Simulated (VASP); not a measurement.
Level of theory: PBEsol GGA, VASP's PBE PAW potentials (set 64) (plane waves; VASP).

A VASP calculation is set up with these files.

INCAR:
```
ALGO  =  Normal
EDIFF  =  1E-7
ENCUT  =  400
GGA  =  PS
ICHARG  =  11
ISMEAR  =  0
LASPH  =  T
LCHARG  =  F
LMAXMIX  =  4
LORBIT  =  11
LREAL  =  F
LWAVE  =  F
NELM  =  100
PREC  =  Accurate
SIGMA  =  0.05
SYSTEM  =  ZnCl2
```

KPOINTS:
```
k-points along high-symmetry lines
10
Line-mode
Reciprocal
  0.000000   0.000000   0.000000 ! GAMMA
  0.000000   0.000000   0.500000 ! X

  0.000000   0.000000   0.500000 ! X
  0.250000   0.250000   0.250000 ! P

  0.250000   0.250000   0.250000 ! P
  0.000000   0.500000   0.000000 ! N

  0.000000   0.500000   0.000000 ! N
  0.000000   0.000000   0.000000 ! GAMMA

  0.000000   0.000000   0.000000 ! GAMMA
  0.500000   0.500000  -0.500000 ! M

  0.500000   0.500000  -0.500000 ! M
  0.330126   0.669874  -0.330126 ! S

 -0.330126   0.330126   0.330126 ! S_0
  0.000000   0.000000   0.000000 ! GAMMA

  0.000000   0.000000   0.500000 ! X
 -0.160252   0.160252   0.500000 ! R

  0.500000   0.500000  -0.160252 ! G
  0.500000   0.500000  -0.500000 ! M
```

File POSCAR:
```
ZnCl2
1
   -2.7883666354     2.7883666354     4.9295341838
    2.7883666354    -2.7883666354     4.9295341838
    2.7883666354     2.7883666354    -4.9295341838
Zn Cl
2 4
Direct
  0.7500000000   0.2500000000   0.5000000000
  0.0000000000   0.0000000000   0.0000000000
  0.1072077566   0.1250000000   0.4822077566
  0.8750000000   0.3572077566   0.9822077566
  0.6427922434   0.6250000000   0.5177922434
  0.3750000000   0.8927922434   0.0177922434
```

POTCAR, in this order: Zn Cl (PBE.64 set). Program: vasp_std. Read from the step before: CHGCAR.

The run wrote:

**OSZICAR**
```
       N       E                     dE             d eps       ncg     rms          rms(c)
DAV:   1     0.410262908111E+03    0.41026E+03   -0.21067E+04  5580   0.147E+03
DAV:   2     0.296051449520E+02   -0.38066E+03   -0.37032E+03  6753   0.357E+02
DAV:   3    -0.165563222738E+02   -0.46161E+02   -0.45803E+02  6693   0.131E+02
DAV:   4    -0.176928770390E+02   -0.11366E+01   -0.11351E+01  6483   0.232E+01
DAV:   5    -0.177163971395E+02   -0.23520E-01   -0.23516E-01  6758   0.310E+00
DAV:   6    -0.177172016413E+02   -0.80450E-03   -0.80447E-03  6547   0.587E-01
DAV:   7    -0.177172369295E+02   -0.35288E-04   -0.35286E-04  7215   0.114E-01
DAV:   8    -0.177172383232E+02   -0.13937E-05   -0.13937E-05  6434   0.211E-02
DAV:   9    -0.177172383970E+02   -0.73827E-07   -0.73826E-07  6173   0.435E-03
   1 F= -.17717238E+02 E0= -.17717238E+02  d E =-.158564E-10
```

### OUTCAR
```
 val. band max:       -1.0948307122   @ k =   0.0000   0.0000   0.0000

 cond. band min:       2.9476866919   @ k =   0.0000   0.0000   0.0000



 k-point     1 :       0.0000    0.0000    0.0000
  band No.  band energies     occupation
      1     -15.0895      2.00000
      2     -14.4255      2.00000
      3     -14.4255      2.00000
      4     -14.3255      2.00000
      5      -6.4311      2.00000
      6      -6.2625      2.00000
      7      -6.2625      2.00000
      8      -6.1678      2.00000
      9      -6.0205      2.00000
     10      -5.8646      2.00000
     11      -5.7832      2.00000
     12      -5.7832      2.00000
     13      -5.7728      2.00000
     14      -5.7040      2.00000
     15      -5.3969      2.00000
     16      -3.8453      2.00000
     17      -3.5109      2.00000
     18      -3.5109      2.00000
     19      -2.9857      2.00000
     20      -2.9023      2.00000
     21      -2.3561      2.00000
     22      -2.1870      2.00000
     23      -2.1870      2.00000
     24      -1.2037      2.00000
     25      -1.2037      2.00000
     26      -1.0948      2.00000
     27       2.9477      0.00000
     28       5.2335      0.00000
     29       5.3126      0.00000
     30       7.0415      0.00000
     31       7.0415      0.00000

 k-point     2 :       0.0000    0.0000    0.0556
  band No.  band energies     occupation
      1     -15.0818      2.00000
      2     -14.4299      2.00000
      3     -14.4283      2.00000
      4     -14.3271      2.00000
      5      -6.4297      2.00000
      6      -6.2638      2.00000
      7      -6.2636      2.00000
      8      -6.1660      2.00000
      9      -6.0188      2.00000
     10      -5.8686      2.00000
     11      -5.7915      2.00000
     12      -5.7851      2.00000
     13      -5.7682      2.00000
     14      -5.7033      2.00000
     15      -5.3883      2.00000
     16      -3.9239      2.00000
     17      -3.5132      2.00000
     18      -3.4541      2.00000
...
```

The density is held fixed in this step, so its total energy and stress have no physical meaning.

The structure comes from a computed database's ZnCl2 entry (I-42d); how it stands against other phases isn't given here. It was relaxed first.
